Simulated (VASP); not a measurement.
# B5W2 in VASP: further runs

One slab, B5W2, is run at these levels: PBE; tasks: single point, molecular dynamics.

Program: VASP 6.6.1. These are calculated values, not measurements. Logs are shortened: lines on timing, memory, paths and dates and some standing lists are left out, and cuts for length are marked.

### Step 1. Starting point

The cell holds a slab with vacuum, 14 atoms: a = 3.048 Å, b = 14.847 Å, c = 10.826 Å, α = 90.00°, β = 90.00°, γ = 84.23°.

The cell was built by a generator and needn't be a form met in nature.

### Step 2. Single point, PBE

Contents of INCAR:

```
ALGO = Fast
EDIFF = 1E-6
ENCUT = 520
GGA = PE
ISIF = 2
ISMEAR = -1
ISYM = 0
LASPH = T
LCHARG = F
LREAL = F
LWAVE = F
NBANDS = 56
NELM = 100
PREC = Accurate
SIGMA = 0.1
```

Contents of KPOINTS:

```
k-points
0
Gamma
  5 1 2
```

Contents of POSCAR:

```
B5W2
1.0
   -3.0482510000      0.0000000000      0.0000000000
   -1.4937810000     14.7721500000      0.0000000000
    0.0000000000      0.0000000000    -10.8264650000
B W
10 4
Direct
    0.8104391440      0.1604653351      0.9143945877
    0.0565089299      0.6317456159      0.8018778983
    0.6154122845      0.5965947408      0.8952933391
    0.8886917493      0.0713441171      0.7801121603
    0.4619952718      0.8876766077      0.9456725718
    0.7023299106      0.3607357087      0.8297208738
    0.7106588981      0.3984548627      0.9841650991
    0.9552848575      0.8718627282      0.8715412649
    0.0819495661      0.6474316873      0.9611956442
    0.3359890486      0.1108201582      0.8510638514
    0.8817779356      0.0088630971      0.9790683293
    0.1408928108      0.4811571098      0.8648865535
    0.2642133269      0.2723929827      0.9480663356
    0.5422003273      0.7498738505      0.8344397733
```

Potentials or basis: VASP PAW PBE potentials, release 64 (B, W_sv).

On the command line:

```bash
$ cat potpaw_PBE.64/B/POTCAR potpaw_PBE.64/W_sv/POTCAR > POTCAR
$ mpirun -np 1 vasp_std > vasp.out
```

OUTCAR:

```text
EDIFF = 1E-6
   ENCUT = 520
   GGA = PE
   ISIF = 2
   ISMEAR = -1
   ISYM = 0
   LASPH = T
   LREAL = F
   NELM = 100
   PREC = Accurate

 ion  position               nearest neighbor table
   1  0.810  0.160  0.914-  10 1.82  10 1.83   4 1.96  13 2.26  13 2.30  11 2.35
   2  0.057  0.632  0.802-   9 1.74   3 1.80   3 2.00  14 2.26  12 2.33  14 2.43
   3  0.615  0.597  0.895-   2 1.80   9 1.82   9 1.86   2 2.00  12 2.25  14 2.36  12 2.37
   4  0.889  0.071  0.780-  10 1.72  10 1.89   1 1.96  11 2.35
   5  0.462  0.888  0.946-   8 1.70   8 1.78  11 2.34  14 2.37  11 2.42
   6  0.702  0.361  0.830-   7 1.76  13 2.34  12 2.37  12 2.38  13 2.42
   7  0.711  0.398  0.984-   6 1.76  12 2.28  12 2.40  13 2.42  13 2.45
   8  0.955  0.872  0.872-   5 1.70   5 1.78  11 2.33  14 2.34  14 2.45
   9  0.082  0.647  0.961-   2 1.74   3 1.82   3 1.86  14 2.53  14 2.57  12 2.67
  10  0.336  0.111  0.851-   4 1.72   1 1.82   1 1.83   4 1.89  11 2.54  11 2.56  13 2.61
  11  0.882  0.009  0.979-   8 2.33   5 2.34   4 2.35   1 2.35   5 2.42  10 2.54  10 2.56
  12  0.141  0.481  0.865-   3 2.25   7 2.28   2 2.33   6 2.37   3 2.37   6 2.38   7 2.40   9 2.67
                            13 3.21
  13  0.264  0.272  0.948-   1 2.26   1 2.30   6 2.34   6 2.42   7 2.42   7 2.45  10 2.61  12 3.21

  14  0.542  0.750  0.834-   2 2.26   8 2.34   3 2.36   5 2.37   2 2.43   8 2.45   9 2.53   9 2.57

IMPORTANT INFORMATION: All symmetrisations will be switched off!
NOSYMM: (Re-)initialisation of all symmetry stuff for point group C_1.

----------------------------------------------------------------------------------------

                                     Primitive cell

  volume of cell :     487.5073

  direct lattice vectors                    reciprocal lattice vectors
    -3.048251000  0.000000000  0.000000000    -0.328056974 -0.033173592  0.000000000
    -1.493781000 14.772150000  0.000000000     0.000000000  0.067694953  0.000000000
     0.000000000  0.000000000-10.826465000     0.000000000  0.000000000 -0.092366253

  length of vectors
     3.048251000 14.847484544 10.826465000     0.329729989  0.067694953  0.092366253

  position of ions in fractional coordinates (direct lattice)
     0.810439144  0.160465335  0.914394588
     0.056508930  0.631745616  0.801877898
     0.615412285  0.596594741  0.895293339
     0.888691749  0.071344117  0.780112160
     0.461995272  0.887676608  0.945672572
     0.702329911  0.360735709  0.829720874
     0.710658898  0.398454863  0.984165099
     0.955284857  0.871862728  0.871541265
     0.081949566  0.647431687  0.961195644
     0.335989049  0.110820158  0.851063851
     0.881777936  0.008863097  0.979068329
[... 91 lines left out ...]
   IMIX   =      4    mixing-type and parameters
     AMIX     =   0.40;   BMIX     =  1.00
     AMIX_MAG =   1.60;   BMIX_MAG =  1.00
  volume/ion in A,a.u.               =      34.82       234.99
  Fermi-wavevector in a.u.,A,eV,Ry     =   0.918151  1.735053 11.469720  0.843001
  Thomas-Fermi vector in A             =   2.043200
   LORBIT       =      0    0 simple, 1 ext, 2 COOP (PROOUT), +10 PAW based schemes
   GGA     = PE    functional components
   LHFCALC =     F    Hartree Fock is set to
   AEXX    =    0.0000 exact exchange contribution
   IVDW    =     0    specifies the selected vdW correction
   LEPSILON=     F    determine dielectric tensor
   LRPA    =     F    only Hartree local field effects (RPA)
 non-spin polarized calculation
 RMM-DIIS sequential band-by-band and
  energy-cutoff  :      520.00
  volume of cell :      487.51
 maximum number of plane-waves:     13160
 NGX is ok and might be reduce to    24
   NGX = 11   NGY = 55   NGZ = 41

 number of electron      85.9999997 magnetization

 Free energy of the ion-electron system (eV)
  ---------------------------------------------------
  ext. energy  EPLUGINS =         0.00000000
  ---------------------------------------------------
  free energy    TOTEN  =      -103.23583653 eV

  energy without entropy =     -102.98384812  energy(sigma->0) =     -103.10984232

 E-fermi :  -1.1420     XC(G=0):  -5.3142

 val. band max:       -1.1916657269   @ k =   0.4000   0.0000   0.5000
 cond. band min:      -1.0175070540   @ k =   0.0000   0.0000   0.0000
 fundamental gap:      0.1741586728
 Fermi energy:        -1.1419890503

 k-point     1 :       0.0000    0.0000    0.0000
  band No.  band energies     occupation
      1     -75.5759      2.00000
      2     -75.4763      2.00000
      3     -75.3824      2.00000
      4     -75.1758      2.00000
      5     -39.8885      2.00000
      6     -39.7220      2.00000
[... 337 lines left out ...]
     54       1.8319      0.00000
     55       1.8913      0.00000
 [bands above 55 left out]

------------------------ aborting loop because EDIFF is reached ----------------------------------------

  FORCE on cell =-STRESS in cart. coord.  units (eV):
  Direction    XX          YY          ZZ          XY          YZ          ZX
  --------------------------------------------------------------------------------------
  -------------------------------------------------------------------------------------
  Total      -35.8195645    -33.9572290    -12.8858173      0.0755802     -0.1324445      0.2665294
  in kB     -117.7198700   -111.5993631    -42.3488324      0.2483919     -0.4352747      0.8759406
  external PRESSURE =     -90.5560218 kB  Pullay stress =       0.0000000 kB

 VOLUME and BASIS-vectors are now :
 -----------------------------------------------------------------------------
  energy-cutoff  :      520.00
  volume of cell :      487.51
      direct lattice vectors                 reciprocal lattice vectors
    -3.048251000  0.000000000  0.000000000    -0.328056974 -0.033173592  0.000000000
    -1.493781000 14.772150000  0.000000000     0.000000000  0.067694953  0.000000000
     0.000000000  0.000000000-10.826465000     0.000000000  0.000000000 -0.092366253

 POSITION                                       TOTAL-FORCE (eV/Angst)
 -----------------------------------------------------------------------------------
     -2.71012      2.37042     -9.89966         0.023532     -0.883748      1.012869
     -1.11594      9.33224     -8.68150        -0.482073      0.346577      1.146681
     -2.76711      8.81299     -9.69286         1.044687      0.943515      0.805321
     -2.81553      1.05391     -8.44586         0.802563      0.586507     -3.375827
     -2.73427     13.11289    -10.23829         0.657611      1.251095      1.673312
     -2.67974      5.32884     -8.98294        -0.007998     -0.064843     -0.909532
     -2.76147      5.88604    -10.65503         0.097262     -0.991534      0.693646
     -4.21432     12.87929     -9.43571        -0.636590     -0.545046     -1.355674
     -1.21692      9.56396    -10.40635        -0.349074      0.120465      1.122703
     -1.18972      1.63705     -9.21401        -0.775169      0.136213     -0.021929
     -2.70112      0.13093    -10.59985        -0.293087     -1.236968      2.693722
     -1.14822      7.10772     -9.36366        -0.319879     -1.538153     -2.156018
     -1.21228      4.02383    -10.26421        -0.150437      2.699794      1.727836
     -2.77291     11.07725     -9.03403         0.388652     -0.823873     -3.057111
 -----------------------------------------------------------------------------------
    total drift:                                0.000171     -0.000202      0.000568

  FREE ENERGIE OF THE ION-ELECTRON SYSTEM (eV)
  ---------------------------------------------------
  free  energy   TOTEN  =      -103.2358365279 eV

  energy  without entropy=     -102.9838481178  energy(sigma->0) =     -103.10984232
```

OSZICAR:

```text
N       E                     dE             d eps       ncg     rms          rms(c)
DAV:   1     0.676843137194E+03    0.67684E+03   -0.44124E+04   816   0.130E+03
DAV:   2    -0.776199210185E+02   -0.75446E+03   -0.73547E+03   816   0.339E+02
DAV:   3    -0.121465502248E+03   -0.43846E+02   -0.42729E+02   808   0.816E+01
[... 18 lines left out ...]
RMM:  22    -0.103235823448E+03   -0.16601E-04   -0.15628E-05   770   0.102E-02    0.176E-03
RMM:  23    -0.103235831168E+03   -0.77192E-05   -0.50410E-06   667   0.503E-03    0.105E-03
RMM:  24    -0.103235834242E+03   -0.30744E-05   -0.15365E-06   598   0.281E-03    0.738E-04
RMM:  25    -0.103235835937E+03   -0.16947E-05   -0.67766E-07   525   0.197E-03    0.396E-04
RMM:  26    -0.103235836528E+03   -0.59116E-06   -0.34426E-07   392   0.138E-03
   1 F= -.10323584E+03 E0= -.10310984E+03  d E =-.251988E+00
```

It took 5.8 min on 1 thread of Intel Xeon Platinum 8488C (Sapphire Rapids), shared host; peak memory 0.58 GiB.

Results:

```
Free energy            : -103.2358 eV
Largest force          : 3.519 eV/Å
Band gap on the k mesh : none (metal or under the smearing width)
```

Forces in eV/Å, atoms in the order of the input:
```
B    0.024 -0.884  1.013
B   -0.482  0.347  1.147
B    1.045  0.944  0.805
B    0.803  0.587 -3.376
B    0.658  1.251  1.673
B   -0.008 -0.065 -0.910
B    0.097 -0.992  0.694
B   -0.637 -0.545 -1.356
B   -0.349  0.120  1.123
B   -0.775  0.136 -0.022
W   -0.293 -1.237  2.694
W   -0.320 -1.538 -2.156
W   -0.150  2.700  1.728
W    0.389 -0.824 -3.057
```

Caveat: the k mesh is coarse (spacing up to 0.41 Å⁻¹), so the values aren't converged.

### Step 3. Single point, PBE

Contents of INCAR:

```
PREC     = Accurate       # precision mode
ENCUT    = 520            # plane-wave cutoff, eV
EDIFF    = 1E-6           # SCF threshold, eV
ISMEAR   = -1             # smearing method
SIGMA    = 0.1            # smearing width, eV
LREAL    = F              # projectors in reciprocal space
LASPH    = T              # aspherical terms in the spheres
NELM     = 100            # most SCF steps
ALGO     = Fast           # electronic algorithm
ISIF     = 2              # what is computed and relaxed
LWAVE    = F              # write WAVECAR
LCHARG   = F              # write CHGCAR
GGA      = PE             # functional
ISYM     = 0            
NBANDS   = 56             # bands
```

Contents of KPOINTS:

```
Automatic mesh
0
Gamma
  5 1 2
```

Contents of POSCAR:

```
B5W2
1.0
   -3.0482510000      0.0000000000      0.0000000000
   -1.4937810000     14.7721500000      0.0000000000
    0.0000000000      0.0000000000    -10.8264650000
B W
10 4
Direct
    0.7950467002      0.1619160379      0.9122164067
    0.0375602445      0.6299557613      0.8025637177
    0.6239856859      0.5998556744      0.8952626735
    0.9168366323      0.0693842129      0.7860753256
    0.4735003932      0.8863728706      0.9454786027
    0.6872240612      0.3609421784      0.8352268261
    0.7216948625      0.3976345353      0.9821053317
    0.9534522775      0.8723675971      0.8774110478
    0.0692503301      0.6555904862      0.9546268334
    0.3311497853      0.1059843015      0.8529686283
    0.8789329471      0.0084127226      0.9780903554
    0.1382946242      0.4803436873      0.8648071185
    0.2651073991      0.2729992587      0.9481072538
    0.5461567630      0.7504467528      0.8347819902
```

Potentials or basis: VASP PAW PBE potentials, release 64 (B, W_sv).

On the command line:

```bash
$ cat potpaw_PBE.64/B/POTCAR potpaw_PBE.64/W_sv/POTCAR > POTCAR
$ mpirun -np 1 vasp_std > vasp.out
```

Run time: 5.2 min. Hardware: 1 thread of Intel Xeon Platinum 8488C (Sapphire Rapids), shared host; peak memory 0.57 GiB.

It converged, with:

| Item | Value |
| --- | --- |
| Free energy | -103.3084 eV |
| Largest force | 3.387 eV/Å |
| Band gap on the k mesh | none (metal or under the smearing width) |

Forces on the atoms (eV/Å):
```
B   -0.107 -1.128  0.926
B   -1.202  0.281  2.115
B    2.017  0.255  0.488
B    2.262  0.061 -2.520
B    1.637  1.455  1.169
B   -0.030 -0.231  0.203
B    0.130 -0.641 -0.269
B   -1.445 -0.748 -0.810
B   -0.871  0.351  0.336
B   -2.156  0.961 -0.603
W   -0.492 -1.150  2.538
W   -0.167 -1.134 -1.995
W   -0.120  2.569  1.442
W    0.545 -0.901 -3.021
```

Levels at points of the mesh, in eV from the Fermi level:
```tsv
k point	band 41	band 42	band 43	band 44	band 45	band 46
(0.00, 0.00, 0.00)	-0.41	-0.31	0.15	0.28	0.54	0.72
(0.00, 0.00, 0.50)	-0.41	-0.31	0.16	0.28	0.54	0.72
```

Caveat: the k mesh is coarse (spacing up to 0.41 Å⁻¹), so the values aren't converged.

### Step 4. Single point, PBE

Contents of INCAR:

```
  ALGO = Fast
  EDIFF = 1E-7
  ENCUT = 520
  GGA = PE
  ISIF = 2
  ISMEAR = -1
  ISYM = 0
  LASPH = T
  LCHARG = F
  LREAL = F
  LWAVE = F
  NBANDS = 56
  NELM = 100
  PREC = Accurate
  SIGMA = 0.1
```

Contents of KPOINTS:

```
k-points
0
Gamma
  5 1 2
```

Contents of POSCAR:

```
B5W2
1.0
   -3.0482510000      0.0000000000      0.0000000000
   -1.4937810000     14.7721500000      0.0000000000
    0.0000000000      0.0000000000    -10.8264650000
B W
10 4
Direct
    0.7790531060      0.1624164390      0.9102911246
    0.0238266855      0.6275613909      0.8017639183
    0.6259713872      0.6032109747      0.8950979844
    0.9372416552      0.0676981347      0.7928069781
    0.4795381301      0.8859661593      0.9426799052
    0.6736466754      0.3602709152      0.8394733646
    0.7334055383      0.3958972797      0.9798501173
    0.9570703731      0.8709089740      0.8819395805
    0.0599702810      0.6630527039      0.9488156106
    0.3284309975      0.1029146062      0.8546947688
    0.8780511834      0.0078897791      0.9770863343
    0.1356109776      0.4795908517      0.8646184142
    0.2660538267      0.2735094079      0.9481165828
    0.5508174385      0.7507480631      0.8352235933
```

On the command line:

```bash
$ cat potpaw_PBE.64/B/POTCAR potpaw_PBE.64/W_sv/POTCAR > POTCAR
$ mpirun -np 1 vasp_std > vasp.out
```

Run time: 6.8 min. Hardware: 1 thread of Intel Xeon Platinum 8488C (Sapphire Rapids), shared host; peak memory 0.57 GiB.

It converged, with:

```yaml
Free_energy: -103.1941 eV
Largest_force: 4.438 eV/Å
Band_gap_on_the_k_mesh: none (metal or under the smearing width)
```

Forces in eV/Å, atoms in the order of the input:
```
B   -0.364 -1.160  0.775
B   -1.831  0.235  2.568
B    2.669 -0.399  0.061
B    4.070 -0.639 -1.305
B    2.219  1.534  0.677
B   -0.015 -0.316  1.368
B    0.130 -0.150 -1.275
B   -1.958 -0.717 -0.405
B   -1.225  0.392  0.003
B   -3.775  1.916 -1.334
W   -0.612 -1.172  2.289
W   -0.016 -0.929 -1.862
W   -0.048  2.225  1.180
W    0.757 -0.820 -2.741
```

Levels at points of the mesh, in eV from the Fermi level:
| k point | band 39 | band 40 | band 41 | band 42 | band 43 | band 44 | band 45 | band 46 |
| --- | --- | --- | --- | --- | --- | --- | --- | --- |
| (0.00, 0.00, 0.00) | -1.02 | -0.89 | -0.37 | -0.30 | 0.19 | 0.21 | 0.56 | 0.71 |
| (0.00, 0.00, 0.50) | -1.02 | -0.89 | -0.37 | -0.30 | 0.20 | 0.21 | 0.56 | 0.71 |

Caveat: the k mesh is coarse (spacing up to 0.41 Å⁻¹), so the values aren't converged. Spin-orbit coupling is left out, which matters for the levels of W.

### Step 5. Molecular dynamics, PBE

Contents of INCAR:

```
ALGO = Fast ; EDIFF = 1E-5
ENCUT = 520 ; GGA = PE
IBRION = 0 ; ISIF = 2
ISMEAR = -1 ; ISYM = 0
LANGEVIN_GAMMA = 10 10 ; LASPH = True
LCHARG = True ; LREAL = False
LWAVE = False ; MDALGO = 3
NBANDS = 56 ; NELM = 100
NELMIN = 4 ; NSW = 20
POTIM = 0.5 ; PREC = Accurate
RANDOM_SEED = 571278 0 0 ; SIGMA = 0.1
TEBEG = 2000.0 ; TEEND = 2000.0
```

KPOINTS is that of step 4.

Contents of POSCAR:

```
B5W2
1.0
   -3.0482510000      0.0000000000      0.0000000000
   -1.4937810000     14.7721500000      0.0000000000
    0.0000000000      0.0000000000    -10.8264650000
B W
10 4
Direct
    0.8251850000      0.1578170000      0.9165940000
    0.0788260000      0.6320040000      0.7997440000
    0.6040810000      0.5939070000      0.8942360000
    0.8522910000      0.0736720000      0.7777030000
    0.4455960000      0.8892180000      0.9442100000
    0.7176710000      0.3592000000      0.8239050000
    0.6997060000      0.3980370000      0.9844960000
    0.9596740000      0.8708630000      0.8669280000
    0.0970930000      0.6396270000      0.9660510000
    0.3432820000      0.1159210000      0.8500360000
    0.8856950000      0.0092430000      0.9798480000
    0.1429810000      0.4820990000      0.8650870000
    0.2630730000      0.2718690000      0.9479600000
    0.5385840000      0.7494130000      0.8344780000
```

On the command line:

```bash
$ cat potpaw_PBE.64/B/POTCAR potpaw_PBE.64/W_sv/POTCAR > POTCAR
$ mpirun -np 1 vasp_std > vasp.out
```

It took 36 min on 1 thread of Intel Xeon Platinum 8488C (Sapphire Rapids), shared host; peak memory 0.77 GiB.

The path:
| step | potential energy change (eV) | largest force (eV/Å) | pressure (GPa) | volume (Å³) | temperature (K) |
| --- | --- | --- | --- | --- | --- |
| 1 | 0.0000 | 3.7185 | -9.64 | 487.51 | 2106 |
| 2 | -0.0274 | 3.7112 | -9.64 | 487.51 | 2076 |
| 3 | -0.0608 | 3.6913 | -9.63 | 487.51 | 2132 |
| 4 | -0.1010 | 3.6592 | -9.59 | 487.51 | 2199 |
| 5 | -0.1369 | 3.6203 | -9.54 | 487.51 | 2248 |
| 6 | -0.1772 | 3.5696 | -9.49 | 487.51 | 2248 |
| 7 | -0.2108 | 3.5175 | -9.40 | 487.51 | 2267 |
| 8 | -0.2417 | 3.4641 | -9.31 | 487.51 | 2361 |
| 9 | -0.2725 | 3.4090 | -9.19 | 487.51 | 2359 |
| 10 | -0.3029 | 3.3465 | -9.07 | 487.51 | 2318 |
| 11 | -0.3280 | 3.2899 | -8.93 | 487.51 | 2343 |
| 12 | -0.3471 | 3.2810 | -8.79 | 487.51 | 2432 |
| 13 | -0.3647 | 3.3087 | -8.61 | 487.51 | 2426 |
| 14 | -0.3745 | 3.3310 | -8.44 | 487.51 | 2314 |
| 15 | -0.3750 | 3.3524 | -8.26 | 487.51 | 2299 |
| 16 | -0.3644 | 3.3675 | -8.06 | 487.51 | 2363 |
| 17 | -0.3580 | 3.3864 | -7.86 | 487.51 | 2388 |
| 18 | -0.3438 | 3.3996 | -7.68 | 487.51 | 2414 |
| 19 | -0.3353 | 3.4788 | -7.49 | 487.51 | 2425 |
| 20 | -0.3208 | 3.6036 | -7.29 | 487.51 | 2305 |

Caveat: the k mesh is coarse (spacing up to 0.41 Å⁻¹), so the values aren't converged. Spin-orbit coupling is left out, which matters for the levels of W.
